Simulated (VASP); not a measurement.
All values below come from LDA (Ceperley-Alder, Perdew-Zunger), VASP's LDA PAW potentials (set 64) (plane waves; VASP).

VASP ran on this input.

**INCAR**
```
# general
SYSTEM  = Ti2Co
PREC    = Accurate
ENCUT   = 300
LREAL   = .FALSE.
LASPH   = .TRUE.

# electronic loop
EDIFF   = 1E-6
NELM    = 100
ALGO    = Normal
LMAXMIX = 4

# smearing
ISMEAR  = -1
SIGMA   = 0.1

# spin
ISPIN   = 2
MAGMOM  = 2*3.0 4*0.0

# ions
ISIF    = 2

# output
LWAVE   = .FALSE.
LCHARG  = .FALSE.
LORBIT  = 11
```

KPOINTS:
```
Regular mesh
0
gamma
 6 6 6
```

### POSCAR
```
Ti2Co
1
    0.0000000000     3.2977000000     3.2977000000
    3.2977000000     0.0000000000     3.2977000000
    3.2977000000     3.2977000000     0.0000000000
Co Ti
2 4
Direct
  0.0000000000   0.0000000000   0.0000000000
  0.2500000000   0.2500000000   0.2500000000
  0.6250000000   0.6250000000   0.6250000000
  0.1250000000   0.6250000000   0.6250000000
  0.6250000000   0.6250000000   0.1250000000
  0.6250000000   0.1250000000   0.6250000000
```

POTCAR, in this order: Co Ti_sv (LDA.64 set). Program: vasp_std.

The run wrote:

OSZICAR:
```
       N       E                     dE             d eps       ncg     rms          rms(c)
DAV:   1     0.661342424383E+03    0.66134E+03   -0.22583E+04  2808   0.148E+03
DAV:   2     0.415873326431E+02   -0.61976E+03   -0.60178E+03  2690   0.471E+02
DAV:   3    -0.448716556821E+02   -0.86459E+02   -0.80484E+02  4380   0.161E+02
DAV:   4    -0.558885011166E+02   -0.11017E+02   -0.10829E+02  4304   0.519E+01
DAV:   5    -0.563655433131E+02   -0.47704E+00   -0.47648E+00  4222   0.110E+01    0.433E+01
DAV:   6    -0.125654633618E+03   -0.69289E+02   -0.43102E+02  3204   0.208E+02    0.103E+02
DAV:   7    -0.597090243063E+02    0.65946E+02   -0.14267E+02  3172   0.746E+01    0.297E+01
DAV:   8    -0.472222832266E+02    0.12487E+02   -0.37440E+01  3880   0.464E+01    0.945E+00
DAV:   9    -0.477321209380E+02   -0.50984E+00   -0.47616E+00  3788   0.129E+01    0.764E+00
DAV:  10    -0.475781368491E+02    0.15398E+00   -0.37933E-01  3866   0.516E+00    0.452E+00
DAV:  11    -0.476067326238E+02   -0.28596E-01   -0.15636E-01  3568   0.340E+00    0.213E+00
DAV:  12    -0.475884642314E+02    0.18268E-01   -0.34540E-02  3802   0.156E+00    0.816E-01
DAV:  13    -0.475875267896E+02    0.93744E-03   -0.42271E-03  4160   0.473E-01    0.494E-01
DAV:  14    -0.475881653138E+02   -0.63852E-03   -0.91843E-04  3746   0.253E-01    0.340E-01
DAV:  15    -0.475883740143E+02   -0.20870E-03   -0.13548E-03  3624   0.279E-01    0.181E-01
DAV:  16    -0.475886760379E+02   -0.30202E-03   -0.52886E-04  3528   0.161E-01    0.164E-01
DAV:  17    -0.475889241940E+02   -0.24816E-03   -0.22202E-03  3590   0.378E-01    0.616E-02
DAV:  18    -0.475889545545E+02   -0.30360E-04   -0.30060E-04  3552   0.114E-01    0.325E-02
DAV:  19    -0.475889541670E+02    0.38754E-06   -0.21340E-05  3012   0.321E-02    0.185E-02
DAV:  20    -0.475889546505E+02   -0.48354E-06   -0.15613E-06  1942   0.101E-02
   1 F= -.47588955E+02 E0= -.47440342E+02  d E =-.297226E+00  mag=     0.0014
```

OUTCAR:
```
------------------------ aborting loop because EDIFF is reached ----------------------------------------
  FORCE on cell =-STRESS in cart. coord.  units (eV):
  Direction    XX          YY          ZZ          XY          YZ          ZX
  --------------------------------------------------------------------------------------
  Total        9.9857616      9.9857616      9.9857616     -0.0000000     -0.0000000     -0.0000000
  in kB      223.0634162    223.0634162    223.0634162     -0.0000000     -0.0000000     -0.0000000
  external PRESSURE =     223.0634162 kB  Pullay stress =       0.0000000 kB
  volume of cell :       71.72
      direct lattice vectors                 reciprocal lattice vectors
     0.000000000  3.297700000  3.297700000    -0.151620827  0.151620827  0.151620827
     3.297700000  0.000000000  3.297700000     0.151620827 -0.151620827  0.151620827
     3.297700000  3.297700000  0.000000000     0.151620827  0.151620827 -0.151620827
 POSITION                                       TOTAL-FORCE (eV/Angst)
 -----------------------------------------------------------------------------------
      0.00000      0.00000      0.00000        -0.000000     -0.000000     -0.000000
      1.64885      1.64885      1.64885        -0.000000      0.000000      0.000000
      4.12212      4.12212      4.12212         0.000000      0.000000     -0.000000
      4.12212      2.47327      2.47327         0.000000      0.000000     -0.000000
      2.47327      2.47327      4.12212         0.000000      0.000000     -0.000000
      2.47327      4.12212      2.47327         0.000000      0.000000     -0.000000
 -----------------------------------------------------------------------------------
    total drift:                                0.000000     -0.000000      0.000000
  FREE ENERGIE OF THE ION-ELECTRON SYSTEM (eV)
  ---------------------------------------------------
  free  energy   TOTEN  =       -47.5889546505 eV

  energy  without entropy=      -47.2917285923  energy(sigma->0) =      -47.44034162

 total charge

# of ion       s       p       d       tot
------------------------------------------
    1        0.485   0.492   7.252   8.229
    2        0.485   0.492   7.252   8.229
    3        2.301   6.166   2.439  10.906
    4        2.301   6.166   2.439  10.906
    5        2.301   6.166   2.439  10.906
    6        2.301   6.166   2.439  10.906
--------------------------------------------------
tot         10.172  25.648  24.261  60.081

 magnetization (x)

# of ion       s       p       d       tot
------------------------------------------
    1        0.000   0.000   0.001   0.001
    2        0.000   0.000   0.001   0.001
    3       -0.000  -0.000   0.000  -0.000
    4       -0.000  -0.000   0.000  -0.000
    5       -0.000  -0.000   0.000  -0.000
    6       -0.000  -0.000   0.000  -0.000
--------------------------------------------------
tot         -0.000  -0.000   0.001   0.001
```
(Selected blocks of OUTCAR.)

At this cut-off the stress carries a Pulay error, which pulls relaxed volumes low.

The structure follows an entry of the Crystallography Open Database listed as Ti2Co: a C15 Laves cell with Co on the large-atom site and Ti on the small-atom site. Real Ti2Co has the much larger Ti2Ni-type cell, and the known cubic Laves phase is TiCo2, so this cell is best read as hypothetical. The lattice was scaled by 0.98 from the entry's (volume -5.9 %) and not relaxed, so the pressure is not that of an equilibrium cell.
